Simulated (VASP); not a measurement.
# GaS monolayer and its bilayer, part 3 of 5

Aim: relax GaS monolayer, place its levels against the vacuum, then find how two sheets stack and bind.

VASP 6.6.1, plane waves and PAW; the level of theory is named at each step.

So far. Step 4 (Potential and states of the slab): The vacuum level lies 6.29 eV above the highest filled level at the upper face; both faces agree, as the slab has next to no dipole. Step 5 (The slab in a field, field -0.1): Energy at zero smearing: -17.50889 eV.

## (6) The slab in a field, field 0.1

Level of this step: PBE with D3(BJ); plane waves and PAW (Ga, S) (VASP).

The input, INCAR:

```
SYSTEM = GaS
PREC = Normal
ENCUT = 350
EDIFF = 1E-06
NELM = 120
ISMEAR = 0
SIGMA = 0.03
LREAL = .FALSE.
ALGO = Fast
GGA = PE
IVDW = 12
NBANDS = 15
LORBIT = 11
LWAVE = .FALSE.
LCHARG = .FALSE.
KPAR = 4
IDIPOL = 3
LDIPOL = .TRUE.
DIPOL = 0.5 0.5 0.5
EFIELD = 0.1
```

The input, POSCAR:

```
GaS
1.0
    3.6031627754      0.0000000000      0.0000000000
   -1.8015813877      3.1204304975      0.0000000000
    0.0000000000      0.0000000000     22.0000000000
Ga S
2 2
Direct
    0.3333333333      0.6666666667      0.4442858712
    0.3333333333      0.6666666667      0.5557141288
    0.6666666667      0.3333333333      0.3942470002
    0.6666666667      0.3333333333      0.6057529998
```

The input, KPOINTS:

```
Automatic mesh
0
Gamma
12 12 1
0 0 0
```

Potentials, in the order of the species: Ga and S (PBE family, release 64).

Started as:

```
mpirun -np 4 vasp_std
```

Output:

```text
[... set-up lines as in an earlier step ...]
 entering main loop
       N       E                     dE             d eps       ncg     rms          rms(c)
DAV:   1     0.106476843807E+03    0.10648E+03   -0.47796E+03   570   0.628E+02
DAV:   2    -0.306504136409E+01   -0.10954E+03   -0.10258E+03   873   0.140E+02
DAV:   3    -0.168259903206E+02   -0.13761E+02   -0.13615E+02   752   0.585E+01
DAV:   4    -0.172143157602E+02   -0.38833E+00   -0.38743E+00   789   0.119E+01
[...]
RMM:  17    -0.166755770764E+02   -0.61475E-05   -0.11711E-06   547   0.486E-03    0.805E-04
RMM:  18    -0.166755836992E+02   -0.66227E-05   -0.54147E-07   538   0.330E-03    0.169E-03
RMM:  19    -0.166755837792E+02   -0.80083E-07   -0.14647E-07   440   0.194E-03
   1 F= -.17508890E+02 E0= -.17508890E+02  d E =-.618087E-11
```

It took 4.8 s on 4 MPI ranks of AMD EPYC 9R45, shared host; peak memory 0.67 GiB.

OUTCAR, selected parts (step 6):

```text
 Edisp (eV)   -0.83331

  Total      -0.00646    -0.00646     0.07736    -0.00000     0.00000     0.00000
  in kB      -0.04187    -0.04187     0.50108    -0.00000     0.00000     0.00000
  external pressure =        0.14 kB  Pullay stress =        0.00 kB

 POSITION                                       TOTAL-FORCE (eV/Angst)
 -----------------------------------------------------------------------------------
     -0.00000      2.08029      9.77429         0.000000      0.000000     -0.033969
     -0.00000      2.08029     12.22571         0.000000      0.000000     -0.006261
      1.80158      1.04014      8.67343        -0.000000      0.000000      0.006860
      1.80158      1.04014     13.32657         0.000000     -0.000000      0.033370
 -----------------------------------------------------------------------------------
    total drift:                                0.000012     -0.000007     -0.000019

  FREE ENERGIE OF THE ION-ELECTRON SYSTEM (eV)
  ---------------------------------------------------
  free  energy   TOTEN  =       -17.5088896561 eV

  energy  without entropy=      -17.5088896560  energy(sigma->0) =      -17.50888966

[... 2 parts as in an earlier step ...]

[... 1 further part left out ...]
[key lines of the parts left out:]
E-fermi :  -3.2722
```

This step gave:

```yaml
electronic_cycles: 19
fermi_energy: -3.272 eV
dipole_moment: 0, 0, 0.03924 e·Å
```

Energy at zero smearing: -17.50889 eV.

## (7) With spin-orbit coupling

This step: PBE with D3(BJ), spin-orbit coupling; plane waves and PAW (Ga, S) (VASP 6.6.1).

For heavy elements spin-orbit coupling shifts the highest filled levels.

Changes to INCAR since step 6:

```diff
@@ -11,4 +11,8 @@
 IVDW = 12
-NBANDS = 15
-LORBIT = 11
+LNONCOLLINEAR = .TRUE.
+MAGMOM = 0 0 0 0 0 0 0 0 0 0 0 0
+NBANDS = 30
+GGA_COMPAT = .FALSE.
+LASPH = .TRUE.
+LSORBIT = .TRUE.
 LWAVE = .FALSE.
@@ -19,2 +23 @@
 DIPOL = 0.5 0.5 0.5
-EFIELD = 0.1
```

POSCAR is that of step 6.

KPOINTS is that of step 6.

The input, KPOINTS_OPT:

```
Line mode
14
Line-mode
Reciprocal
  0.00000000   0.00000000   0.00000000 GAMMA
  0.50000000   0.00000000   0.00000000 M

  0.50000000   0.00000000   0.00000000 M
  0.33333333   0.33333333   0.00000000 K

  0.33333333   0.33333333   0.00000000 K
  0.00000000   0.00000000   0.00000000 GAMMA
```

Started as:

```
mpirun -np 4 vasp_ncl
```

Output:

```text
[... set-up lines as in an earlier step ...]
 entering main loop
       N       E                     dE             d eps       ncg     rms          rms(c)
DAV:   1     0.109840475226E+03    0.10984E+03   -0.47136E+03  1884   0.634E+02
DAV:   2    -0.431193603475E+00   -0.11027E+03   -0.10543E+03  2678   0.148E+02
DAV:   3    -0.166472978338E+02   -0.16216E+02   -0.16036E+02  2400   0.617E+01
DAV:   4    -0.172021966413E+02   -0.55490E+00   -0.55309E+00  2444   0.139E+01
DAV:   5    -0.172184440249E+02   -0.16247E-01   -0.16243E-01  2442   0.243E+00    0.931E+00
RMM:   6    -0.167545454337E+02    0.46390E+00   -0.64316E-01  1975   0.366E+00    0.613E+00
RMM:   7    -0.167089117387E+02    0.45634E-01   -0.55007E-01  2069   0.357E+00    0.128E+00
RMM:   8    -0.166876419303E+02    0.21270E-01   -0.53996E-02  2153   0.141E+00    0.504E-01
RMM:   9    -0.166879062855E+02   -0.26436E-03   -0.80567E-03  2359   0.599E-01    0.149E-01
RMM:  10    -0.166875969741E+02    0.30931E-03   -0.17279E-03  2317   0.284E-01    0.539E-02
RMM:  11    -0.166876305603E+02   -0.33586E-04   -0.57632E-04  2457   0.157E-01    0.375E-02
RMM:  12    -0.166876585197E+02   -0.27959E-04   -0.15670E-04  2455   0.792E-02    0.207E-02
RMM:  13    -0.166877353342E+02   -0.76815E-04   -0.65529E-05  2461   0.425E-02    0.117E-02
RMM:  14    -0.166877819876E+02   -0.46653E-04   -0.11950E-05  2539   0.209E-02    0.560E-03
RMM:  15    -0.166879181799E+02   -0.13619E-03   -0.14213E-05  2361   0.143E-02    0.412E-03
RMM:  16    -0.166879680929E+02   -0.49913E-04   -0.11414E-05  2330   0.127E-02    0.788E-03
RMM:  17    -0.166879923060E+02   -0.24213E-04   -0.31424E-06  2269   0.841E-03    0.213E-03
RMM:  18    -0.166879933532E+02   -0.10472E-05   -0.46505E-07  1761   0.327E-03    0.527E-04
RMM:  19    -0.166879991588E+02   -0.58055E-05   -0.50017E-07  1895   0.250E-03    0.672E-04
RMM:  20    -0.166879999862E+02   -0.82750E-06   -0.16508E-07  1604   0.146E-03
   1 F= -.17521306E+02 E0= -.17521306E+02  d E =-.384179E-16  mag=     0.0000    -0.0000     0.0000
 Start KPOINTS_OPT (optional k-point list driver)
k-point batch [1-31\42]
       N       E                     dE             ncg
DAV:   1    -0.847149504045E+03   -0.12481E+05     1860
DAV:   2    -0.421576765983E+04   -0.33686E+04     2740
DAV:   3    -0.469029819886E+04   -0.47453E+03     2300
DAV:   4    -0.470673308303E+04   -0.16435E+02     2432
DAV:   5    -0.470719156378E+04   -0.45848E+00     2492
DAV:   6    -0.470720978799E+04   -0.18224E-01     2650
DAV:   7    -0.470721042517E+04   -0.63718E-03     2496
DAV:   8    -0.470721046421E+04   -0.39039E-04     2378
DAV:   9    -0.470721046543E+04   -0.12218E-05     1694
DAV:  10    -0.470721046558E+04   -0.15216E-06     1618
k-point batch [32-42\42]
       N       E                     dE             ncg
DAV:   1     0.978312171338E+04   -0.23168E+04      676
DAV:   2     0.867864718107E+04   -0.11045E+04      966
DAV:   3     0.850239356313E+04   -0.17625E+03      856
DAV:   4     0.849633362661E+04   -0.60599E+01      936
DAV:   5     0.849616061709E+04   -0.17301E+00      904
DAV:   6     0.849615352584E+04   -0.70913E-02      992
DAV:   7     0.849615332394E+04   -0.20190E-03      904
DAV:   8     0.849615331226E+04   -0.11676E-04      896
DAV:   9     0.849615331175E+04   -0.51013E-06      704
```

It took 50 s on 4 MPI ranks; peak memory 2.1 GiB.

From OUTCAR (step 7):

```text
   k-points           NKPTS =     31   k-points in BZ     NKDIM =     31   number of bands    NBANDS=     30

   NELECT =      18.0000    total number of electrons

 dipolmoment           0.000000      0.000000     -0.000000 electrons x Angstroem

 E-fermi :  -3.2341

 k-point     1 :       0.0000    0.0000    0.0000
  band No.  band energies     occupation
    ...
     14      -4.1529      1.00000
     15      -4.0767      1.00000
     16      -4.0767      1.00000
     17      -3.5045      1.00000
     18      -3.5045      1.00000
     19      -0.7925      0.00000
     20      -0.7925      0.00000
     21       0.2830      0.00000
     22       0.2830      0.00000
     23       1.9571      0.00000
    ...

 Edisp (eV)   -0.83331

  Total      -0.00985    -0.00985     0.04399     0.00000     0.00000     0.00000
  in kB      -0.06378    -0.06378     0.28494     0.00000     0.00000     0.00000
  external pressure =        0.05 kB  Pullay stress =        0.00 kB

 POSITION                                       TOTAL-FORCE (eV/Angst)
 -----------------------------------------------------------------------------------
     -0.00000      2.08029      9.77429         0.000000      0.000000     -0.001384
     -0.00000      2.08029     12.22571         0.000000      0.000000      0.001384
      1.80158      1.04014      8.67343        -0.000000     -0.000000     -0.012420
      1.80158      1.04014     13.32657        -0.000000     -0.000000      0.012420
 -----------------------------------------------------------------------------------
    total drift:                                0.000011     -0.000007      0.000000

  FREE ENERGIE OF THE ION-ELECTRON SYSTEM (eV)
  ---------------------------------------------------
  free  energy   TOTEN  =       -17.5213058631 eV

  energy  without entropy=      -17.5213058631  energy(sigma->0) =      -17.52130586

 vacuum level on the upper side and lower side of the slab         2.660         2.660

 Spin-Orbit-Coupling matrix elements
 Ion:    1  E_soc:     -0.0046143
 Ion:    2  E_soc:     -0.0046143
 Ion:    3  E_soc:     -0.0019083
 Ion:    4  E_soc:     -0.0019083

[... 6 parts as in an earlier step ...]

[... 9 further parts left out ...]
```

LASPH is switched on together with spin-orbit coupling, so the change from the scalar run holds both.

This step gave:

* electronic cycles: 20
* free energy (TOTEN): -17.52 eV
* Fermi energy: -3.234 eV
* least gap on mesh and path: 2.546 eV
* least direct gap on mesh and path: 2.712 eV
* dipole moment: 0, 0, 0 e·Å

On-site spin-orbit energy by atom:

| atom | on-site spin-orbit energy (eV) |
| --- | --- |
| Ga1 | -0.0046 |
| Ga2 | -0.0046 |
| S3 | -0.0019 |
| S4 | -0.0019 |

Electronic bands along the path, in eV, zero at the valence-band top; v1 is the highest filled band, c1 the lowest empty one:

| point | v4 | v3 | v2 | v1 | c1 | c2 | c3 | c4 |
| --- | --- | --- | --- | --- | --- | --- | --- | --- |
| Γ | -0.68 | -0.68 | -0.11 | -0.11 | 2.61 | 2.61 | 3.68 | 3.68 |
| 0.46 of the way | -1.29 | -1.29 | -0.06 | -0.06 | 3.39 | 3.39 | 3.61 | 3.61 |
| M | -1.80 | -1.80 | -1.18 | -1.18 | 2.55 | 2.55 | 2.81 | 2.81 |
| 0.46 of the way | -1.66 | -1.65 | -1.18 | -1.17 | 2.97 | 2.98 | 3.45 | 3.47 |
| K | -1.55 | -1.53 | -1.34 | -1.32 | 2.73 | 2.75 | 3.88 | 3.91 |
| 0.46 of the way | -2.10 | -2.08 | -0.23 | -0.23 | 3.68 | 3.69 | 3.98 | 4.01 |
| Γ | -0.68 | -0.68 | -0.11 | -0.11 | 2.61 | 2.61 | 3.68 | 3.68 |

## (8) A rigid stacking

This step: PBE with D3(BJ); plane waves and PAW (Ga, S) (VASP 6.6.1).

System of this step: bilayer of GaS monolayer. The cell holds 8 atoms: 4 Ga and 4 S. Cell: a = 3.603 Å, b = 3.603 Å, c = 29.406 Å, α = 90.0°, β = 90.0°, γ = 120.0°. upper sheet same orientation, shifted by (0.00, 0.00). Vacuum lies along c.

Two rigid sheets are set at a typed distance in several high-symmetry stackings, to find where to start. The upper sheet is shifted or turned in the plane and never flipped over.

The input, INCAR:

```
SYSTEM = GaS
PREC = Normal
ENCUT = 350
EDIFF = 1E-05
NELM = 120
ISMEAR = 0
SIGMA = 0.03
LREAL = .FALSE.
ALGO = Fast
GGA = PE
IVDW = 12
NBANDS = 26
LORBIT = 11
LWAVE = .FALSE.
LCHARG = .FALSE.
KPAR = 4
IDIPOL = 3
LDIPOL = .TRUE.
DIPOL = 0.5 0.5 0.5
```

The input, POSCAR:

```
GaS
1.0
    3.6031627754      0.0000000000      0.0000000000
   -1.8015813877      3.1204304975      0.0000000000
    0.0000000000      0.0000000000     29.4062639824
Ga S
4 4
Direct
    0.3333333300      0.6666666700      0.3264901400
    0.3333333300      0.6666666700      0.4098540600
    0.3333333300      0.6666666700      0.5901459400
    0.3333333300      0.6666666700      0.6735098600
    0.6666666700      0.3333333300      0.2890540600
    0.6666666700      0.3333333300      0.4472901400
    0.6666666700      0.3333333300      0.5527098600
    0.6666666700      0.3333333300      0.7109459400
```

KPOINTS is that of step 7.

Started as:

```
mpirun -np 4 vasp_std
```

Output:

```text
[banner, memory and clock lines left out]
running    4 mpi-ranks, on    1 nodes
 distrk:  each k-point on    1 cores,    4 groups
 distr:  one band on    1 cores,    1 groups

 POSCAR found type information on POSCAR GaS
 POSCAR found :  2 types and       8 ions
 LDA part: xc-table for (Slater+PW92), standard interpolation
 POSCAR, INCAR and KPOINTS ok, starting setup
 FFT: planning ... GRIDC
 FFT: planning ... GRID_SOFT
 FFT: planning ... GRID
 WAVECAR not read
 entering main loop
       N       E                     dE             d eps       ncg     rms          rms(c)
DAV:   1     0.203620571175E+03    0.20362E+03   -0.10367E+04   988   0.774E+02
DAV:   2    -0.810720320597E+01   -0.21173E+03   -0.20536E+03  1426   0.173E+02
DAV:   3    -0.333915551983E+02   -0.25284E+02   -0.25079E+02  1262   0.652E+01
DAV:   4    -0.341867614130E+02   -0.79521E+00   -0.79331E+00  1372   0.136E+01
DAV:   5    -0.342098699495E+02   -0.23109E-01   -0.23101E-01  1328   0.230E+00    0.135E+01
RMM:   6    -0.332659789683E+02    0.94389E+00   -0.14553E+00  1016   0.436E+00    0.877E+00
RMM:   7    -0.331981147938E+02    0.67864E-01   -0.14537E+00  1066   0.446E+00    0.171E+00
RMM:   8    -0.331376671024E+02    0.60448E-01   -0.20369E-01  1084   0.201E+00    0.331E-01
RMM:   9    -0.331389859870E+02   -0.13189E-02   -0.16916E-02  1199   0.730E-01    0.152E-01
RMM:  10    -0.331390681186E+02   -0.82132E-04   -0.43620E-03  1358   0.324E-01    0.612E-02
RMM:  11    -0.331391930013E+02   -0.12488E-03   -0.71169E-04  1359   0.140E-01    0.362E-02
RMM:  12    -0.331392909666E+02   -0.97965E-04   -0.16675E-04  1202   0.596E-02    0.254E-02
RMM:  13    -0.331393291310E+02   -0.38164E-04   -0.55176E-05  1079   0.304E-02    0.142E-02
RMM:  14    -0.331394296875E+02   -0.10056E-03   -0.24416E-05   938   0.204E-02    0.964E-03
RMM:  15    -0.331394893796E+02   -0.59692E-04   -0.12980E-05   896   0.124E-02    0.710E-03
RMM:  16    -0.331395196155E+02   -0.30236E-04   -0.61216E-06   836   0.863E-03    0.912E-04
RMM:  17    -0.331395226295E+02   -0.30141E-05   -0.12126E-06   596   0.478E-03
   1 F= -.35042945E+02 E0= -.35042945E+02  d E =-.854166E-13
```

Wall time 10 s (4 MPI ranks); peak memory 0.87 GiB; 36 s of CPU time.

OUTCAR, selected parts (step 8):

```text
   k-points           NKPTS =     19   k-points in BZ     NKDIM =     19   number of bands    NBANDS=     26

   ENCUT  =  350.0 eV  25.72 Ry    5.07 a.u.   5.50  5.50 44.86*2*pi/ulx,y,z

   NELECT =      36.0000    total number of electrons

 E-fermi :  -1.3248

 k-point     1 :       0.0000    0.0000    0.0000
  band No.  band energies     occupation
    ...
     14      -2.6969      2.00000
     15      -2.6566      2.00000
     16      -2.6566      2.00000
     17      -2.4606      2.00000
     18      -1.5252      2.00000
     19       0.5017      0.00000
     20       0.8884      0.00000
     21       1.5970      0.00000
     22       1.7656      0.00000
     23       3.4055      0.00000
    ...

 Edisp (eV)   -1.90342

  Total      -0.15137    -0.15137     1.86627     0.00000    -0.00000    -0.00000
  in kB      -0.73350    -0.73350     9.04370     0.00000    -0.00000    -0.00000
  external pressure =        2.53 kB  Pullay stress =        0.00 kB

 POSITION                                       TOTAL-FORCE (eV/Angst)
 -----------------------------------------------------------------------------------
     -0.00000      2.08029      9.60086         0.000000     -0.000000     -0.015853
     -0.00000      2.08029     12.05228        -0.000000     -0.000000     -0.071987
     -0.00000      2.08029     17.35399        -0.000000     -0.000000      0.071987
     -0.00000      2.08029     19.80541         0.000000     -0.000000      0.015853
      1.80158      1.04014      8.50000         0.000000      0.000000     -0.008808
      1.80158      1.04014     13.15313         0.000000      0.000000     -0.397931
      1.80158      1.04014     16.25313        -0.000000      0.000000      0.397931
      1.80158      1.04014     20.90626        -0.000000     -0.000000      0.008808
 -----------------------------------------------------------------------------------
    total drift:                               -0.000016      0.000010      0.000000

  FREE ENERGIE OF THE ION-ELECTRON SYSTEM (eV)
  ---------------------------------------------------
  free  energy   TOTEN  =       -35.0429447099 eV

  energy  without entropy=      -35.0429447099  energy(sigma->0) =      -35.04294471

 vacuum level on the upper side and lower side of the slab         4.032         4.032

[... 2 parts as in an earlier step ...]

[... 14 further parts left out ...]
```

This step gave:

```yaml
electronic_cycles: 17
electrons: 36
free_energy_toten: -35.04 eV
fermi_energy: -1.325 eV
gap_on_the_k_mesh: 1.888 eV
least_direct_gap_on_the_k_mesh: 2.027 eV
```

Force by atom:

| atom | x (eV/Å) | y (eV/Å) | z (eV/Å) | size |
| --- | --- | --- | --- | --- |
| Ga1 | 0.000 | 0.000 | -0.016 | 0.016 |
| Ga2 | 0.000 | 0.000 | -0.072 | 0.072 |
| Ga3 | 0.000 | 0.000 | 0.072 | 0.072 |
| Ga4 | 0.000 | 0.000 | 0.016 | 0.016 |
| S5 | 0.000 | 0.000 | -0.009 | 0.009 |
| S6 | 0.000 | 0.000 | -0.398 | 0.398 |
| S7 | 0.000 | 0.000 | 0.398 | 0.398 |
| S8 | 0.000 | 0.000 | 0.009 | 0.009 |

Energy at zero smearing: -35.04294 eV.

## (9) A rigid stacking

INCAR is that of step 8.

The input, POSCAR:

```
GaS
1.0
    3.6031627754      0.0000000000      0.0000000000
   -1.8015813877      3.1204304975      0.0000000000
    0.0000000000      0.0000000000     29.4062639824
Ga S
4 4
Direct
    0.3333333300      0.6666666700      0.3264901400
    0.3333333300      0.6666666700      0.4098540600
    0.6666666700      0.3333333300      0.5901459400
    0.6666666700      0.3333333300      0.6735098600
    0.6666666700      0.3333333300      0.2890540600
    0.6666666700      0.3333333300      0.4472901400
    0.0000000000      1.0000000000      0.5527098600
    0.0000000000      1.0000000000      0.7109459400
```

KPOINTS is that of step 8.

Started as:

```
mpirun -np 4 vasp_std
```

Output:

```text
[... set-up lines as in an earlier step ...]
 entering main loop
       N       E                     dE             d eps       ncg     rms          rms(c)
DAV:   1     0.204079359238E+03    0.20408E+03   -0.10363E+04   988   0.774E+02
DAV:   2    -0.819982301220E+01   -0.21228E+03   -0.20613E+03  1448   0.173E+02
DAV:   3    -0.335353900352E+02   -0.25336E+02   -0.25134E+02  1276   0.652E+01
DAV:   4    -0.343380477453E+02   -0.80266E+00   -0.80098E+00  1354   0.136E+01
[...]
RMM:  15    -0.333039549344E+02   -0.48383E-04   -0.98084E-06   840   0.115E-02    0.238E-03
RMM:  16    -0.333039882029E+02   -0.33268E-04   -0.66367E-06   825   0.864E-03    0.408E-03
RMM:  17    -0.333039935754E+02   -0.53725E-05   -0.17827E-06   626   0.515E-03
   1 F= -.35211758E+02 E0= -.35211758E+02  d E =-.887686E-14
```

The job ended after 9.4 s (4 MPI ranks; peak memory 0.86 GiB).

Parts of OUTCAR (step 9):

```text
 Edisp (eV)   -1.90776

  Total      -0.08065    -0.08065    -0.00826    -0.00000     0.00000     0.00000
  in kB      -0.39084    -0.39084    -0.04004    -0.00000     0.00000     0.00000
  external pressure =       -0.27 kB  Pullay stress =        0.00 kB

 POSITION                                       TOTAL-FORCE (eV/Angst)
 -----------------------------------------------------------------------------------
     -0.00000      2.08029      9.60086         0.000000      0.000000     -0.009587
     -0.00000      2.08029     12.05228         0.000000      0.000000      0.048843
      1.80158      1.04014     17.35399        -0.000000      0.000000     -0.044617
      1.80158      1.04014     19.80541        -0.000000      0.000000      0.009068
      1.80158      1.04014      8.50000         0.000000      0.000000     -0.010474
      1.80158      1.04014     13.15313        -0.000000     -0.000000     -0.017367
      0.00000      0.00000     16.25313        -0.000000      0.000000      0.014044
      0.00000      0.00000     20.90626         0.000000      0.000000      0.010090
 -----------------------------------------------------------------------------------
    total drift:                                0.000001      0.000010      0.000906

  FREE ENERGIE OF THE ION-ELECTRON SYSTEM (eV)
  ---------------------------------------------------
  free  energy   TOTEN  =       -35.2117579600 eV

  energy  without entropy=      -35.2117579600  energy(sigma->0) =      -35.21175796

[... 2 parts as in an earlier step ...]

[... 1 further part left out ...]
[key lines of the parts left out:]
E-fermi :  -1.4988
```

Energy at zero smearing: -35.21176 eV.

(Continued in part 4 of 5.)

[Lines on the potential files, build, host, timing and source positions are cut from VASP's logs without a mark.]

[Logs are printed without paths, hosts, clocks, repeated set-up lines and the standing remarks that a program may print on its own settings, such as how far it seeks lower states.]

[Hosts, paths, dates, database ids (printed as entryN), source tags and the programs' standing remarks are cut or masked in the printed files.]

[Runs that stopped without an error message from VASP are left out.]

[In band tables of VASP the shares of atoms and orbitals are scaled to a sum of 1 inside the atoms' spheres.]
